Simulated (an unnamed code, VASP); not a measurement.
# Ru (free-standing square Ru monolayer, spacing 2.603 A): VASP beside the unnamed code, part 2 of 2

One calculation is typed for both programs; each brings its own data sets. How far apart do they land? The cell is taken from a series of runs on this material, whose earlier steps may have relaxed, scaled, displaced or heated it; both programs get it as it stands.

VASP 6.6.1 and the unnamed code.

So far: Starting point; the unnamed code: single point, PBE, pair 1; VASP: single point, PBE, pair 1; Comparison; the unnamed code: single point, PBE, pair 2.

**6. VASP: single point, PBE, pair 2**

Level of this step: PBE, spin-polarised from a ferromagnetic start; plane waves and PAW (Ru_pv) (VASP).

The same cell, functional, mesh and smearing now go to VASP, with its own data sets.

The input, INCAR:

```
SYSTEM = Ru
PREC = Accurate
ENCUT = 500
EDIFF = 1E-06
NELM = 200
ISMEAR = -1
SIGMA = 0.05
LREAL = .FALSE.
ALGO = Normal
GGA = PE
NBANDS = 14
ISPIN = 2
MAGMOM = 0.38
LASPH = .TRUE.
LMAXMIX = 4
LORBIT = 11
LWAVE = .FALSE.
LCHARG = .FALSE.
ISIF = 2
GGA_COMPAT = .FALSE.
KPAR = 2
```

The input, POSCAR:

```
Ru
1.0
    2.5237021300      0.0000000000      0.0000000000
    0.0000000000      2.5237021300      0.0000000000
    0.0000000000      0.0000000000     14.0000000000
Ru
1
Direct
    0.0000000000      0.0000000000      0.5000000000
```

The input, KPOINTS:

```
Automatic mesh
0
Gamma
22 22 1
0 0 0
```

The projector-augmented-wave data sets are Ru_pv (PBE family, release 64).

On the command line:

```bash
$ mpirun -np 2 vasp_std
```

Numbers of over 12 decimals in the logs are rounded to 6 here.

The program printed:

```text
[... set-up lines as in an earlier step ...]
 entering main loop
       N       E                     dE             d eps       ncg     rms          rms(c)
[... 23 cycles as in an earlier step ...]
   1 F= -.67782850E+01 E0= -.67708926E+01  d E =-.147849E-01  mag=     0.4660
```

OUTCAR, selected parts (step 6):

```text
[... 7 parts as in an earlier step ...]

[... 1 further part left out ...]
[key lines of the parts left out:]
E-fermi :  -2.5500
```

**7. Side by side**

What differs besides the data sets and the points named for the pairs above, as far as they apply: the data sets hold 16 valence electrons in the unnamed code (on its PAW soft_1 files) and 14 in VASP. Total energies have different zeros and are not compared.

Both answers:

```tsv
quantity	unnamed code	VASP	difference
pressure (GPa)	-4.06	-4.07	+0.01
total moment (μB)	0.48	0.47	+0.01
moment on Ru1 (μB)	0.38	0.41	-0.03
```

Where the cell holds vacuum, a pressure given here is an average over it and none of the material.

**8. The unnamed code: single point, PBE, pair 3**

With cell and atoms fixed, the geometry can't cause a difference; cores, projectors, grids and the points listed under the comparison can.

The cell is taken from a series of runs on this material, whose earlier steps may have relaxed, scaled, displaced or heated it; both programs get it as it stands.

The input, input.yaml:

```yaml
crystal:
  lattice:
    - [2.603, 0.0, 0.0]
    - [0.0, 2.603, 0.0]
    - [0.0, 0.0, 14.0]
  atoms:
    - { symbol: Ru, position: [0.0, 0.0, 0.5], spin: 1.5 }
magnetization:
  spin_polarized: true
kpoints:
  mp_grid: { grid: [22, 22, 1] }
hamiltonian:
  xc: pbe
  pseudopotentials: { kind: paw, paw: { folder: soft_1 } }
scf:
  occupations: { method: fermi_dirac, width: 0.05 }
  max_iter: 120
  convergence: { dr2_threshold: 1.0e-08 }
  lower_state_search: "off"
basis:
  ecutwfc: 420.0
output:
  stress: true
```

On the command line:

```bash
$ dft run input.yaml --threads 1 --pin off --max-ram 2560MiB --backend cpu --events-out ev --progress --plain --runs-dir out
```

The program printed:

```text
[...]
Crystal: 1 atoms, lattice volume = 94.859 Å³
Basis set: ecut = 420 eV, 1891 PW (Γ)
Bands: 13, of which v1, the nominal top of the filled ones, is band 8 counted from 1 (7 counted from 0)
Symmetry: 16 space group operations
[...]
k-points: 78 of 484
[...]
Internal energy: -5876.015561 eV  (E = F + TS)
E sigma→0 (E₀):  -5876.022818 eV
Entropy (-TS):   -0.014513 eV (-14.513 meV/atom)
Fermi energy:    -1.155601 eV
[...]
--- Stress (GPa, compression-positive) ---
       -7.504952       0.000000       0.000000
        0.000000      -7.504952       0.000000
        0.000000       0.000000      -0.000295
  P = ⅓ Tr σ = -5.0034 GPa (-50.034 kbar)
[key lines of the parts left out:]
SCF converged after 16 iterations
Magnetization: 0.7173 μB (8.3587 up, 7.6413 down)
Free energy (F): -5876.030074 eV
```

It took 13 s on 1 thread of Arm Neoverse V2, shared host; peak memory 0.4 GiB.

**9. VASP: single point, PBE, pair 3**

The same cell, functional, mesh and smearing now go to VASP, with its own data sets.

INCAR, as its differences from that of step 6:

```diff
@@ -12,3 +12,3 @@
 ISPIN = 2
-MAGMOM = 0.38
+MAGMOM = 0.59
 LASPH = .TRUE.
```

The input, POSCAR:

```
Ru
1.0
    2.6030000000      0.0000000000      0.0000000000
    0.0000000000      2.6030000000      0.0000000000
    0.0000000000      0.0000000000     14.0000000000
Ru
1
Direct
    0.0000000000      0.0000000000      0.5000000000
```

KPOINTS is that of step 6.

On the command line:

```bash
$ mpirun -np 2 vasp_std
```

The program printed:

```text
[... set-up lines as in an earlier step ...]
 entering main loop
       N       E                     dE             d eps       ncg     rms          rms(c)
DAV:   1     0.620892300968E+02    0.62089E+02   -0.77372E+03  5640   0.741E+02
DAV:   2    -0.559965970779E+01   -0.67689E+02   -0.63099E+02  4998   0.193E+02
DAV:   3    -0.674839600118E+01   -0.11487E+01   -0.11346E+01  5184   0.257E+01
DAV:   4    -0.676589762018E+01   -0.17502E-01   -0.17493E-01  6264   0.271E+00
[...]
DAV:  20    -0.653498437663E+01   -0.79294E-05   -0.58989E-07  3648   0.241E-03    0.792E-04
DAV:  21    -0.653498657707E+01   -0.22004E-05   -0.27424E-07  3592   0.234E-03    0.401E-04
DAV:  22    -0.653498656294E+01    0.14137E-07   -0.18125E-08  3618   0.981E-04
   1 F= -.65349866E+01 E0= -.65276874E+01  d E =-.145984E-01  mag=     0.7153
```

Parts of OUTCAR (step 9):

```text
  Total       -4.4453959     -4.4453959     -0.0092579      0.0000000      0.0000000      0.0000000
  in kB      -75.0835255    -75.0835255     -0.1563669      0.0000000      0.0000000      0.0000000
  external PRESSURE =     -50.1078060 kB  Pullay stress =       0.0000000 kB

 POSITION                                       TOTAL-FORCE (eV/Angst)
 -----------------------------------------------------------------------------------
      0.00000      0.00000      7.00000         0.000000      0.000000      0.000000
 -----------------------------------------------------------------------------------
    total drift:                                0.000000      0.000000      0.000000

  FREE ENERGIE OF THE ION-ELECTRON SYSTEM (eV)
  ---------------------------------------------------
  free  energy   TOTEN  =        -6.5349865629 eV

  energy  without entropy=       -6.5203881480  energy(sigma->0) =       -6.52768736

 magnetization (x)
# of ion       s       p       d       tot
------------------------------------------
    1        0.025   0.000   0.609   0.635

[... 1 part as in an earlier step ...]

[... 2 further parts left out ...]
[key lines of the parts left out:]
E-fermi :  -2.6635
```

**10. Comparison**

What differs besides the data sets and the points named for the pairs above, as far as they apply: the data sets hold 16 valence electrons in the unnamed code (on its PAW soft_1 files) and 14 in VASP. Total energies have different zeros and are not compared.

The two programs side by side:

```tsv
quantity	unnamed code	VASP	difference
pressure (GPa)	-5.00	-5.01	+0.01
total moment (μB)	0.72	0.72	0.00
moment on Ru1 (μB)	0.59	0.64	-0.04
```

Where the cell holds vacuum, a pressure given here is an average over it and none of the material.

**11. What came out**

* difference in total moment (single point, PBE, pair 1): 0.015 μB
* difference in total moment (single point, PBE, pair 2): 0.015 μB
* difference in total moment (single point, PBE, pair 3): 0.0020 μB

In words: The difference in total moment is 0.015 μB (single point, PBE, pair 1). The data sets hold unlike numbers of valence electrons (16 in the unnamed code and 14 in VASP), so part of the differences may come from the potentials. Pairs 1 and 2 hold one cell, so they aren't independent. 5 further pairs of this series are not shown here. Such differences can come from data sets, numerical settings and the points named under the comparisons, not from the functional's error against experiment.

[Lines on the potential files, build, host, timing and source positions are cut from VASP's logs without a mark.]

[Logs are printed without paths, hosts, clocks, repeated set-up lines and the standing remarks that a program may print on its own settings, such as how far it seeks lower states.]

[Hosts, paths, dates, database ids (printed as entryN), source tags and the programs' standing remarks are cut or masked in the printed files.]

[VASP runs that did not converge can be left out without a line of their own.]
